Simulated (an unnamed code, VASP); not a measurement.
# TaN (TaN(110) slab) in two plane-wave programs

Wanted: the spread between two codes on one cell, functional and k mesh. The cell is taken from a series of runs on this material, whose earlier steps may have relaxed, scaled, displaced or heated it; both programs get it as it stands.

Main program and level: unnamed code; plane waves, with VASP 6.6.1 beside it; PBE.

**1. Set-up**

The cell holds 32 atoms: 16 N and 16 Ta. Cell: a = 6.251 Å, b = 4.420 Å, c = 25.939 Å, α = 90.0°, β = 90.0°, γ = 90.0°. It derives from TaN. Slab of TaN cut on (1 1 0), 10.9 A thick, 2 x 1 surface cells, both faces free; (so at first; earlier steps may have moved the atoms). Lattice constants are starting values near those of PBE. Vacuum lies along c.

Coordinates:

```
N Ta
1.0
     6.25082    0.00000    0.00000
     0.00000    4.42000    0.00000
     0.00000    0.00000   25.93894
N Ta
16 16
Direct
  0.25000 0.00000 0.28570
  0.00000 0.50000 0.35153
  0.25000 0.00000 0.40322
  0.00000 0.50000 0.47370
  0.25000 0.00000 0.52630
  0.00000 0.50000 0.59678
  0.25000 0.00000 0.64847
  0.00000 0.50000 0.71430
  0.75000 0.00000 0.28570
  0.50000 0.50000 0.35153
  0.75000 0.00000 0.40322
  0.50000 0.50000 0.47370
  0.75000 0.00000 0.52630
  0.50000 0.50000 0.59678
  0.75000 0.00000 0.64847
  0.50000 0.50000 0.71430
  0.25000 0.50000 0.29447
  0.00000 0.00000 0.34010
  0.25000 0.50000 0.41381
  0.00000 0.00000 0.46441
  0.25000 0.50000 0.53559
  0.00000 0.00000 0.58619
  0.25000 0.50000 0.65990
  0.00000 0.00000 0.70553
  0.75000 0.50000 0.29447
  0.50000 0.00000 0.34010
  0.75000 0.50000 0.41381
  0.50000 0.00000 0.46441
  0.75000 0.50000 0.53559
  0.50000 0.00000 0.58619
  0.75000 0.50000 0.65990
  0.50000 0.00000 0.70553
```

**2. VASP: single point, PBE**

With cell and atoms fixed, the geometry can't cause a difference; cores, projectors, grids and the points listed under the comparison can.

Lines of VASP's logs that name or quote its potential files are left out.

Contents of INCAR:

```
SYSTEM = TaN
PREC = Accurate
ENCUT = 520
EDIFF = 1E-06
NELM = 120
ISMEAR = -1
SIGMA = 0.1
LREAL = Auto
ALGO = Normal
GGA = PE
NBANDS = 152
LASPH = .TRUE.
LORBIT = 11
LWAVE = .FALSE.
LCHARG = .FALSE.
ISIF = 2
GGA_COMPAT = .FALSE.
KPAR = 4
```

Contents of POSCAR:

```
TaN
1.0
    6.2508200000      0.0000000000      0.0000000000
    0.0000000000      4.4200000000      0.0000000000
    0.0000000000      0.0000000000     25.9389400000
N Ta
16 16
Direct
    0.2500000000      0.0000000000      0.2857000000
    0.0000000000      0.5000000000      0.3515300000
    0.2500000000      0.0000000000      0.4032200000
    0.0000000000      0.5000000000      0.4737000000
    0.2500000000      0.0000000000      0.5263000000
    0.0000000000      0.5000000000      0.5967800000
    0.2500000000      0.0000000000      0.6484700000
    0.0000000000      0.5000000000      0.7143000000
    0.7500000000      0.0000000000      0.2857000000
    0.5000000000      0.5000000000      0.3515300000
    0.7500000000      0.0000000000      0.4032200000
    0.5000000000      0.5000000000      0.4737000000
    0.7500000000      0.0000000000      0.5263000000
    0.5000000000      0.5000000000      0.5967800000
    0.7500000000      0.0000000000      0.6484700000
    0.5000000000      0.5000000000      0.7143000000
    0.2500000000      0.5000000000      0.2944700000
    0.0000000000      0.0000000000      0.3401000000
    0.2500000000      0.5000000000      0.4138100000
    0.0000000000      0.0000000000      0.4644100000
    0.2500000000      0.5000000000      0.5355900000
    0.0000000000      0.0000000000      0.5861900000
    0.2500000000      0.5000000000      0.6599000000
    0.0000000000      0.0000000000      0.7055300000
    0.7500000000      0.5000000000      0.2944700000
    0.5000000000      0.0000000000      0.3401000000
    0.7500000000      0.5000000000      0.4138100000
    0.5000000000      0.0000000000      0.4644100000
    0.7500000000      0.5000000000      0.5355900000
    0.5000000000      0.0000000000      0.5861900000
    0.7500000000      0.5000000000      0.6599000000
    0.5000000000      0.0000000000      0.7055300000
```

Contents of KPOINTS:

```
Automatic mesh
0
Gamma
6 8 1
0 0 0
```

PAW data sets: N and Ta_pv (PBE family, release 64).

Launch:

```sh
$ mpirun -np 4 vasp_std
```

Numbers of over 12 decimals in the logs are rounded to 6 here.

Log:

```text
[banner, memory and clock lines left out]
running    4 mpi-ranks, on    1 nodes
[...]
LDA part: xc-table for (Slater+PW92), standard interpolation
 POSCAR, INCAR and KPOINTS ok, starting setup
[...]
entering main loop
       N       E                     dE             d eps       ncg     rms          rms(c)
DAV:   1     0.267411691697E+04    0.26741E+04   -0.14113E+05  7128   0.160E+03
DAV:   2    -0.162657503584E+03   -0.28368E+04   -0.27732E+04  7136   0.456E+02
DAV:   3    -0.383386901925E+03   -0.22073E+03   -0.21616E+03  7592   0.116E+02
DAV:   4    -0.393402287455E+03   -0.10015E+02   -0.98124E+01  7496   0.239E+01
[...]
DAV:  28    -0.342923476244E+03   -0.29695E-05   -0.14632E-07  4032   0.826E-04    0.586E-04
DAV:  29    -0.342923477348E+03   -0.11046E-05   -0.72271E-08  3840   0.540E-04    0.424E-04
DAV:  30    -0.342923477520E+03   -0.17163E-06   -0.32768E-08  3608   0.494E-04
   1 F= -.34292348E+03 E0= -.34263911E+03  d E =-.568735E+00
```

OUTCAR, selected parts (step 2):

```text
  Total        2.2904685    -44.0614159      1.2466681      0.0000000      0.0000000      0.0000000
  in kB        5.1206302    -98.5048343      2.7870833      0.0000000      0.0000000      0.0000000
  external PRESSURE =     -30.1990403 kB  Pullay stress =       0.0000000 kB

 POSITION                                       TOTAL-FORCE (eV/Angst)
 -----------------------------------------------------------------------------------
      1.56271      0.00000      7.41076        -0.000000     -0.000000     -0.062096
      0.00000      2.21000      9.11832         0.000000     -0.000000     -0.101698
      1.56271      0.00000     10.45910        -0.000000     -0.000000      0.129373
      0.00000      2.21000     12.28728         0.000000     -0.000000     -0.042752
      1.56271      0.00000     13.65166        -0.000000     -0.000000      0.042752
      0.00000      2.21000     15.47984         0.000000      0.000000     -0.129373
      1.56271      0.00000     16.82062         0.000000     -0.000000      0.101698
      0.00000      2.21000     18.52818         0.000000     -0.000000      0.062096
      4.68811      0.00000      7.41076        -0.000000     -0.000000     -0.062096
      3.12541      2.21000      9.11832         0.000000      0.000000     -0.101698
      4.68811      0.00000     10.45910        -0.000000     -0.000000      0.129373
      3.12541      2.21000     12.28728         0.000000      0.000000     -0.042752
      4.68811      0.00000     13.65166        -0.000000     -0.000000      0.042752
      3.12541      2.21000     15.47984         0.000000      0.000000     -0.129373
[...]
-----------------------------------------------------------------------------------
    total drift:                                0.000000      0.000000     -0.000000

  FREE ENERGIE OF THE ION-ELECTRON SYSTEM (eV)
  ---------------------------------------------------
  free  energy   TOTEN  =      -342.9234775201 eV

  energy  without entropy=     -342.3547420309  energy(sigma->0) =     -342.63910978

[... 3 further parts left out ...]
[key lines of the parts left out:]
E-fermi :   2.1620
```

**3. The unnamed code: single point, PBE**

The unnamed code runs on its default PAW (the set named soft_2) files.

The same cell, functional, mesh and smearing now go to the unnamed code, which takes its cutoff from its data sets.

Contents of input.yaml:

```yaml
crystal:
  lattice:
    - [6.25082, 0.0, 0.0]
    - [0.0, 4.42, 0.0]
    - [0.0, 0.0, 25.93894]
  atoms:
    - { symbol: "N", position: [0.25, 0.0, 0.2857] }
    - { symbol: Ta, position: [0.25, 0.5, 0.29447] }
    - { symbol: Ta, position: [1.0, 0.0, 0.3401] }
    - { symbol: "N", position: [1.0, 0.5, 0.35153] }
    - { symbol: "N", position: [0.25, 0.0, 0.40322] }
    - { symbol: Ta, position: [0.25, 0.5, 0.41381] }
    - { symbol: Ta, position: [0.0, 1.0, 0.46441] }
    - { symbol: "N", position: [1.0, 0.5, 0.4737] }
    - { symbol: "N", position: [0.25, 0.0, 0.5263] }
    - { symbol: Ta, position: [0.25, 0.5, 0.53559] }
    - { symbol: Ta, position: [0.0, 0.0, 0.58619] }
    - { symbol: "N", position: [0.0, 0.5, 0.59678] }
    - { symbol: "N", position: [0.25, 0.0, 0.64847] }
    - { symbol: Ta, position: [0.25, 0.5, 0.6599] }
    - { symbol: Ta, position: [0.0, 1.0, 0.70553] }
    - { symbol: "N", position: [1.0, 0.5, 0.7143] }
    - { symbol: "N", position: [0.75, 0.0, 0.2857] }
    - { symbol: Ta, position: [0.75, 0.5, 0.29447] }
    - { symbol: Ta, position: [0.5, 0.0, 0.3401] }
    - { symbol: "N", position: [0.5, 0.5, 0.35153] }
    - { symbol: "N", position: [0.75, 0.0, 0.40322] }
    - { symbol: Ta, position: [0.75, 0.5, 0.41381] }
    - { symbol: Ta, position: [0.5, 1.0, 0.46441] }
    - { symbol: "N", position: [0.5, 0.5, 0.4737] }
    - { symbol: "N", position: [0.75, 1.0, 0.5263] }
    - { symbol: Ta, position: [0.75, 0.5, 0.53559] }
    - { symbol: Ta, position: [0.5, 0.0, 0.58619] }
    - { symbol: "N", position: [0.5, 0.5, 0.59678] }
    - { symbol: "N", position: [0.75, 1.0, 0.64847] }
    - { symbol: Ta, position: [0.75, 0.5, 0.6599] }
    - { symbol: Ta, position: [0.5, 0.0, 0.70553] }
    - { symbol: "N", position: [0.5, 0.5, 0.7143] }
kpoints:
  mp_grid: { grid: [6, 8, 1] }
hamiltonian:
  xc: pbe
scf:
  occupations: { method: fermi_dirac, width: 0.1 }
output:
  forces: true
  populations: true
  dos:
    method: { smearing: { sigma: 0.08 } }
    de: 0.1
    projected: { site_lists: { "N": ["N"], Ta: [Ta] } }
  eigenvalues: true
  write_density: true
  write_potential: true
  volumetric_format: npy
```

Launch:

```sh
$ dft run input.yaml --threads 5 --pin off --max-ram 81920MiB --backend cuda --events-out ev --progress --plain --runs-dir out
```

Log:

```text
Engine: dft, x86_64-unknown-linux-gnu
Pseudopotentials: kind: paw
Pseudopotential: N, paw, valence charge 5, recommended cutoff 420 eV (normal), N.paw
Pseudopotential: Ta, paw, valence charge 13, recommended cutoff 420 eV (normal), Ta.paw
Functional definition: PBE
  parameter kappa = 0.804
  parameter beta = 0.066725
  exchange = pbe_x(kappa = kappa, mu = beta*pi^2/3)
  correlation = pbe_c(beta = beta)
device memory: the entry about to start is reckoned to put 13.4 GiB on a device that reports 74.5 GiB free
GPU FFT provider: cuFFT
GPU libraries: cuBLAS 13.8.2, cuFFT 12.4.0, cuSOLVER 12.3.4
Crystal: 32 atoms, lattice volume = 716.657 Å³
Basis set: ecut = 420 eV, 14053 PW (Γ), exchange–correlation on 90×60×360 points (8 copies of the dense FFT grid, shifted against one another)
Bands: 176, of which v1, the nominal top of the filled ones, is band 144 counted from 1 (143 counted from 0)
Symmetry: 16 space group operations
Space group: Pmmn (ITA 59), of the structure as read, at distance tolerance 8.9e-5 Å
k-points: 20 of 48
Non-local potential: N, projectors of the file, l = 0: 2, l = 1: 2, l = 2: 1
Non-local potential: Ta, projectors of the file, l = 0: 3, l = 1: 2, l = 2: 2, l = 3: 1
PAW form: soft (Blöchl's): semilocal exchange-correlation on the pseudo side does not see the compensation charge
PAW one-centre angular grid: N, 110 points (default); XC on 64 Gauss nodes
PAW one-centre angular grid: Ta, 590 points (default); XC on 64 Gauss nodes
Initial density: superposition of atomic densities (neutral atoms: chi_scale 0, normalization atom), corrected by the library's trained network
Initial wavefunctions: pseudopotential atomic-orbital guess
GPU buffer pool allocated for 243000 grid points (all kernels)
GPU transforms: local potential and band sums: pruned to the plane-wave sphere, on 45×30×180
Functional: x = pbe(κ = 0.804, μ = 0.219515), c = pbe(β = 0.066725)
SCF iter   1: F=—  HF=-165080.347368 eV  |F-HF|=—  |Δ(HF+E_count)|=         —  Δρ=6.38e-3  dr2=7.20e-1  ethr=1.77e-3  ⟨swp⟩=7.2  Hψ=16565  notcnv=0  defer=10
preconditioner: auto → LDOS  [metal: Δε(μ)=0.016 eV  Ē_g=8.849 eV  σ=0.100 eV  W_gap=0.04  n_scr=152 (ndim 8)  ℏωp=17.5 eV  f_vac=0.455  D(μ)=16.92/eV (n_scr^D=114)  β→1.0]
SCF iter   2: F=—  HF=-165080.286885 eV  |F-HF|=—  |Δ(HF+E_count)|=   6.05e-2  Δρ=2.84e-3  dr2=7.23e-2  ethr=2.50e-4  ⟨swp⟩=2.6  Hψ=6153  notcnv=0  defer=1
SCF iter   3: F=—  HF=-165080.275245 eV  |F-HF|=—  |Δ(HF+E_count)|=   1.16e-2  Δρ=8.99e-4  dr2=1.52e-2  ethr=2.51e-5  ⟨swp⟩=3.1  Hψ=6213  notcnv=0  defer=1
SCF iter   4: F=—  HF=-165080.274832 eV  |F-HF|=—  |Δ(HF+E_count)|=   4.13e-4  Δρ=1.87e-4  dr2=1.13e-3  ethr=5.27e-6  ⟨swp⟩=2.2  Hψ=4826  notcnv=0  defer=1
SCF iter   5: F=—  HF=-165080.272543 eV  |F-HF|=—  |Δ(HF+E_count)|=   2.29e-3  Δρ=4.85e-5  dr2=4.06e-5  ethr=3.91e-7  ⟨swp⟩=2.0  Hψ=5142  notcnv=0  defer=1
SCF iter   6: F=—  HF=-165080.274774 eV  |F-HF|=—  |Δ(HF+E_count)|=   2.23e-3  Δρ=2.75e-5  dr2=1.73e-5  ethr=1.41e-8  ⟨swp⟩=3.0  Hψ=7216  notcnv=0  defer=1
SCF iter   7: F=—  HF=-165080.274773 eV  |F-HF|=—  |Δ(HF+E_count)|=   2.92e-8  Δρ=9.55e-6  dr2=1.77e-6  ethr=6.01e-9  ⟨swp⟩=2.5  Hψ=4958  notcnv=0  defer=1
SCF iter   8: F=—  HF=-165080.274774 eV  |F-HF|=—  |Δ(HF+E_count)|=   2.79e-7  Δρ=3.33e-6  dr2=1.81e-7  ethr=6.14e-10  ⟨swp⟩=2.4  Hψ=5106  notcnv=0  defer=1
SCF iter   9: F=-165080.274774 eV  HF=-165080.274774 eV  |F-HF|=1.86e-9  |Δ(HF+E_count)|=   1.45e-8  Δρ=8.30e-7  dr2=7.36e-9  ethr=3.47e-11  ⟨swp⟩=17.9  Hψ=32096  notcnv=0
SCF 1 converged in 9 iterations: F = -165080.274774 eV  dr2 = 7.36e-9
  greatest PAW one-centre occupation: 0.999 electrons in one spin orbital (limit 2), on the Ta atom at site 29 (counted from 0), in its partial waves of l = 0
[...]
atom  14  Ta     0.00000000    -0.00000000     0.03579976
  atom  15  Ta     0.00000000     0.00000000    -0.11260076
  atom  16  N     -0.00000000     0.00000000     0.01811610
  atom  17  N      0.00000000    -0.00000000    -0.01811610
  atom  18  Ta     0.00000000     0.00000000     0.11260076
  atom  19  Ta     0.00000000    -0.00000000    -0.03579976
  atom  20  N      0.00000000     0.00000000    -0.09565313
  atom  21  N      0.00000000     0.00000000     0.13072256
  atom  22  Ta     0.00000000     0.00000000    -0.04676268
  atom  23  Ta     0.00000000     0.00000000    -0.18852304
  atom  24  N      0.00000000     0.00000000    -0.04492800
  atom  25  N      0.00000000    -0.00000000     0.04492800
  atom  26  Ta     0.00000000     0.00000000     0.18852304
  atom  27  Ta     0.00000000     0.00000000     0.04676268
  atom  28  N     -0.00000000     0.00000000    -0.13072256
  atom  29  N     -0.00000000     0.00000000     0.09565313
  atom  30  Ta     0.00000000    -0.00000000     0.03579976
  atom  31  Ta     0.00000000     0.00000000    -0.11260076
  atom  32  N      0.00000000    -0.00000000     0.01811610
  max |Σ_I F_I| component: 3.47e-17 eV/Å
--- Band table (eV; the first three rows and the last of 20) ---
  k-point 0: bands = [... 140 lower, 6.9578, 6.9597, 7.1038, 7.1290, 7.2857, 7.5876, 7.6835, 7.8047, ... 28 higher]
  k-point 1: bands = [... 140 lower, 7.1083, 7.1083, 7.1421, 7.3054, 7.3932, 7.6900, 7.7515, 7.8159, ... 28 higher]
  k-point 2: bands = [... 140 lower, 7.6061, 7.6061, 7.6801, 7.7364, 7.7862, 7.8563, 8.0928, 8.1614, ... 28 higher]
  k-point 19: bands = [... 140 lower, 8.4951, 8.4951, 8.4951, 8.4951, 8.7006, 8.7006, 8.7006, 8.7006, ... 28 higher]
--- Löwdin populations: 32 sites ---
  site symbol       q [e]
     0      N      5.6912
     1     Ta     12.2738
     2     Ta     12.1124
     3      N      5.6777
     4      N      5.7513
     5     Ta     12.2005
     6     Ta     12.2223
     7      N      5.7201
     8      N      5.7201
     9     Ta     12.2223
    10     Ta     12.2005
    11      N      5.7513
    12      N      5.6777
    13     Ta     12.1124
    14     Ta     12.2738
    15      N      5.6912
    16      N      5.6912
    17     Ta     12.2738
    18     Ta     12.1124
    19      N      5.6777
    20      N      5.7513
    21     Ta     12.2005
    22     Ta     12.2223
    23      N      5.7201
    24      N      5.7201
    25     Ta     12.2223
    26     Ta     12.2005
    27      N      5.7513
    28      N      5.6777
    29     Ta     12.1124
    30     Ta     12.2738
    31      N      5.6912
  spilling = 0.004871 (of n_electrons = 288.000000)
```

Run time: 3.9 s. Hardware: 1 × NVIDIA H100 80GB HBM3 with 5 threads of AMD EPYC 7R13 (Zen 3), shared host; peak memory 1.3 GiB.

**4. Differences**

Known differences besides the potentials themselves: the data sets hold 288 valence electrons in the unnamed code (on its default PAW (the set named soft_2) files) and 256 in VASP; the cutoff is 420 eV in the unnamed code and 520 eV in VASP (PREC = Accurate, projectors in real space). Total energies have different zeros and are not compared.

Forces on 10 of the 32 atoms, those with the largest forces and the largest differences (eV/Å; atoms numbered as in POSCAR):

| atom | unnamed code x, y, z | VASP x, y, z |
| --- | --- | --- |
| N1 | 0.000, 0.000, -0.018 | 0.000, 0.000, -0.062 |
| N3 | 0.000, 0.000, 0.131 | 0.000, 0.000, 0.129 |
| N6 | 0.000, 0.000, -0.131 | 0.000, 0.000, -0.129 |
| N8 | 0.000, 0.000, 0.018 | 0.000, 0.000, 0.062 |
| N14 | 0.000, 0.000, -0.131 | 0.000, 0.000, -0.129 |
| N16 | 0.000, 0.000, 0.018 | 0.000, 0.000, 0.062 |
| Ta20 | 0.000, 0.000, -0.189 | 0.000, 0.000, -0.200 |
| Ta21 | 0.000, 0.000, 0.189 | 0.000, 0.000, 0.200 |
| Ta28 | 0.000, 0.000, -0.189 | 0.000, 0.000, -0.200 |
| Ta29 | 0.000, 0.000, 0.189 | 0.000, 0.000, 0.200 |

The forces differ by 11 meV/Å r.m.s., which is 18.2 % of the r.m.s. force of 0.059 eV/Å (both taken over all components). Where the cell holds vacuum, a pressure given here is an average over it and none of the material.

**5. What came out**

| Quantity | Value |
| --- | --- |
| r.m.s. force difference (single point, PBE) | 11 meV/Å |

**Reading.** The r.m.s. force difference is 11 meV/Å (single point, PBE), within the 12 meV/Å picked in this series as the mark of a large difference. The data sets hold unlike numbers of valence electrons (288 in the unnamed code and 256 in VASP), so part of the differences may come from the potentials. How closely two codes agree says nothing of how well the functional describes the real material.

[Lines on the potential files, build, host, timing and source positions are cut from VASP's logs without a mark.]

[Logs are printed without paths, hosts, clocks, repeated set-up lines and the standing remarks that a program may print on its own settings, such as how far it seeks lower states.]

[Hosts, paths, dates, database ids (printed as entryN), source tags and the programs' standing remarks are cut or masked in the printed files.]

[VASP runs that did not converge can be left out without a line of their own.]
